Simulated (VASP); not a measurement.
Level of theory: PBEsol GGA with spin-orbit coupling, VASP's PBE PAW potentials (set 64) (plane waves; VASP).

Input for VASP

### POSCAR
```
FeSi2
5.1082810
  0.5240363843   0.0000000000   0.0000000000
  0.0000000000   0.5240363843   0.0000000000
  0.0000000000   0.0000000000   1.0000000328
Fe Si
1 2
Cartesian
  0.2620181922   0.2620181922   0.0000000000
  0.0000000000   0.0000000000   0.2720587598
  0.0000000000   0.0000000000   0.7279412730
```

File KPOINTS_OPT:
```
k-points along high-symmetry lines
5
Line-mode
Reciprocal
  0.000000   0.000000   0.000000 ! GAMMA
  0.000000   0.500000   0.000000 ! X

  0.000000   0.500000   0.000000 ! X
  0.500000   0.500000   0.000000 ! M

  0.500000   0.500000   0.000000 ! M
  0.000000   0.000000   0.000000 ! GAMMA

  0.000000   0.000000   0.000000 ! GAMMA
  0.000000   0.000000   0.500000 ! Z

  0.000000   0.000000   0.500000 ! Z
  0.000000   0.500000   0.500000 ! R

  0.000000   0.500000   0.500000 ! R
  0.500000   0.500000   0.500000 ! A

  0.500000   0.500000   0.500000 ! A
  0.000000   0.000000   0.500000 ! Z

  0.000000   0.500000   0.000000 ! X
  0.000000   0.500000   0.500000 ! R

  0.500000   0.500000   0.000000 ! M
  0.500000   0.500000   0.500000 ! A
```

File KPOINTS:
```
kpoints
0
G
  10 10 6
0 0 0
```

**INCAR**
```
# general
SYSTEM      =  FeSi2
PREC        =  Accurate
ENCUT       =  400
LREAL       =  .FALSE.   # projection in real space or not
LASPH       =  .TRUE.   # aspherical one-centre terms
ISYM        =  0

# electronic loop
EDIFF       =  1E-6   # SCF stop (eV)
NELM        =  100
ALGO        =  Normal   # blocked Davidson
LMAXMIX     =  4   # l cut-off of mixed one-centre charges

# smearing
ISMEAR      =  0
SIGMA       =  0.05   # width (eV)

# functional
GGA         =  PS   # PBEsol
GGA_COMPAT  =  .FALSE.

# spin
MAGMOM      =  2*0 0.1 2*0 -0.0 2*0 -0.0
LSORBIT     =  .TRUE.

# output
LWAVE       =  .FALSE.
LCHARG      =  .FALSE.
LORBIT      =  11   # lm-projected
```

POTCAR, in this order: Fe Si (PBE.64 set). Program: vasp_ncl.

Output

File OSZICAR:
```
       N       E                     dE             d eps       ncg     rms          rms(c)
DAV:   1     0.771706288798E+02    0.77171E+02   -0.55084E+03 28808   0.110E+03
DAV:   2    -0.178172457949E+02   -0.94988E+02   -0.88286E+02 28896   0.270E+02
DAV:   3    -0.235371790550E+02   -0.57199E+01   -0.54391E+01 38856   0.727E+01
DAV:   4    -0.237489820269E+02   -0.21180E+00   -0.21064E+00 36200   0.141E+01
DAV:   5    -0.237582811056E+02   -0.92991E-02   -0.92943E-02 39336   0.268E+00    0.177E+01
DAV:   6    -0.266871519740E+02   -0.29289E+01   -0.31271E+01 41296   0.122E+02    0.198E+01
DAV:   7    -0.220089615900E+02    0.46782E+01   -0.20257E+01 40048   0.109E+02    0.549E+00
DAV:   8    -0.220198378779E+02   -0.10876E-01   -0.14768E+00 35600   0.984E+00    0.243E+00
DAV:   9    -0.219625319698E+02    0.57306E-01   -0.16596E-01 42256   0.790E+00    0.841E-01
DAV:  10    -0.219596541711E+02    0.28778E-02   -0.85374E-03 43240   0.972E-01    0.251E-01
DAV:  11    -0.219595645178E+02    0.89653E-04   -0.38494E-04 43440   0.285E-01    0.130E-01
DAV:  12    -0.219595291730E+02    0.35345E-04   -0.25522E-05 41136   0.770E-02    0.775E-02
DAV:  13    -0.219595061668E+02    0.23006E-04   -0.11567E-04 45232   0.177E-01    0.238E-02
DAV:  14    -0.219595075322E+02   -0.13654E-05   -0.84240E-06 43952   0.475E-02    0.153E-02
DAV:  15    -0.219595084545E+02   -0.92230E-06   -0.19861E-06 40792   0.228E-02
   1 F= -.21959508E+02 E0= -.21958749E+02  d E =-.151812E-02  mag=     0.0002    -0.0003     0.0115
       N       E                     dE             ncg
```

### OUTCAR
```
------------------------ aborting loop because EDIFF is reached ----------------------------------------
  FORCE on cell =-STRESS in cart. coord.  units (eV):
  Direction    XX          YY          ZZ          XY          YZ          ZX
  --------------------------------------------------------------------------------------
  Total        0.0280017      0.0280022     -0.0233320     -0.0000001     -0.0000018     -0.0000004
  in kB        1.2255954      1.2256206     -1.0212084     -0.0000048     -0.0000769     -0.0000154
  external PRESSURE =       0.4766692 kB  Pullay stress =       0.0000000 kB
  volume of cell :       36.61
      direct lattice vectors                 reciprocal lattice vectors
     2.676925105  0.000000000  0.000000000     0.373562935  0.000000000  0.000000000
     0.000000000  2.676925105  0.000000000     0.000000000  0.373562935  0.000000000
     0.000000000  0.000000000  5.108281168     0.000000000  0.000000000  0.195760564
 POSITION                                       TOTAL-FORCE (eV/Angst)
 -----------------------------------------------------------------------------------
      1.33846      1.33846      0.00000        -0.000000      0.000000      0.000001
      0.00000      0.00000      1.38975         0.000000     -0.000000     -0.003508
      0.00000      0.00000      3.71853         0.000000     -0.000000      0.003508
 -----------------------------------------------------------------------------------
    total drift:                                0.000000      0.000000      0.000000
  FREE ENERGIE OF THE ION-ELECTRON SYSTEM (eV)
  ---------------------------------------------------
  free  energy   TOTEN  =       -21.9595084545 eV

  energy  without entropy=      -21.9579903374  energy(sigma->0) =      -21.95874940

 total charge

# of ion       s       p       d       tot
------------------------------------------
    1        0.470   0.709   6.708   7.887
    2        0.733   0.900   0.000   1.633
    3        0.733   0.900   0.000   1.633
--------------------------------------------------
tot          1.936   2.508   6.708  11.153

 magnetization (x)

# of ion       s       p       d       tot
------------------------------------------
    1       -0.000  -0.000   0.000   0.000
    2       -0.000  -0.000   0.000  -0.000
    3       -0.000  -0.000   0.000  -0.000
--------------------------------------------------
tot         -0.000  -0.000   0.000   0.000

 magnetization (y)

# of ion       s       p       d       tot
------------------------------------------
    1        0.000   0.000  -0.000  -0.000
    2        0.000   0.000   0.000   0.000
    3        0.000   0.000   0.000   0.000
--------------------------------------------------
tot          0.000   0.000  -0.000  -0.000

 magnetization (z)

# of ion       s       p       d       tot
------------------------------------------
    1       -0.000  -0.000   0.015   0.015
    2       -0.000  -0.000   0.000  -0.001
    3       -0.000  -0.000   0.000  -0.001
--------------------------------------------------
tot         -0.000  -0.001   0.015   0.014

 Ion:    1  E_soc:     -0.0091135

 Ion:    2  E_soc:     -0.0004119

 Ion:    3  E_soc:     -0.0004119
```
(Selected blocks of OUTCAR.)

OUTCAR:
```
 val. band max:       10.0306323235   @ k =   0.5000  -0.4000  -0.1667

 cond. band min:      10.0445449021   @ k =   0.2000  -0.4000   0.0000


 Fermi energy:        10.0380472347

 k-point     1 :       0.0000    0.0000    0.0000
  band No.  band energies     occupation
      1      -3.9869      1.00000
      2      -3.9860      1.00000
      3       0.8292      1.00000
      4       0.8306      1.00000
      5       1.9983      1.00000
      6       1.9994      1.00000
      7       6.4124      1.00000
      8       6.4330      1.00000
      9       8.3248      1.00000
     10       8.3356      1.00000
     11       8.5111      1.00000
     12       8.5223      1.00000
     13       8.5416      1.00000
     14       8.5562      1.00000
     15       9.4103      1.00000
     16       9.4277      1.00000
     17      14.6151      0.00000
     18      14.6162      0.00000
     19      14.6843      0.00000
     20      14.6854      0.00000
     21      16.6028      0.00000
     22      16.6039      0.00000
     23      17.1790      0.00000
     24      17.1829      0.00000

 k-point     2 :       0.1000    0.0000    0.0000
  band No.  band energies     occupation
      1      -3.7822      1.00000
      2      -3.7813      1.00000
      3       0.9720      1.00000
      4       0.9733      1.00000
      5       2.1949      1.00000
      6       2.1959      1.00000
      7       6.4035      1.00000
      8       6.4232      1.00000
      9       8.2900      1.00000
     10       8.2912      1.00000
     11       8.3792      1.00000
     12       8.3809      1.00000
     13       8.5622      1.00000
     14       8.5761      1.00000
     15       9.2312      1.00000
     16       9.2479      1.00000
     17      12.8810      0.00000
     18      12.8836      0.00000
     19      14.9309      0.00000
     20      14.9315      0.00000
     21      16.7214      0.00000
     22      16.7216      0.00000
     23      16.9016      0.00000
     24      16.9020      0.00000
...
```

The structure comes from a measured FeSi2 entry (P4/mmm) of the Crystallography Open Database, whose conditions weren't checked. It was relaxed first. The run gives a metal: the "val. band max" and "cond. band min" are only the mesh levels on either side of the Fermi energy, not the edges of a gap. The crystal has inversion symmetry, so without a moment every band would be doubly degenerate even with spin-orbit coupling. The small splittings within the pairs come from the moment of 0.015 μB left on Fe from the starting value, not from spin-orbit coupling alone.
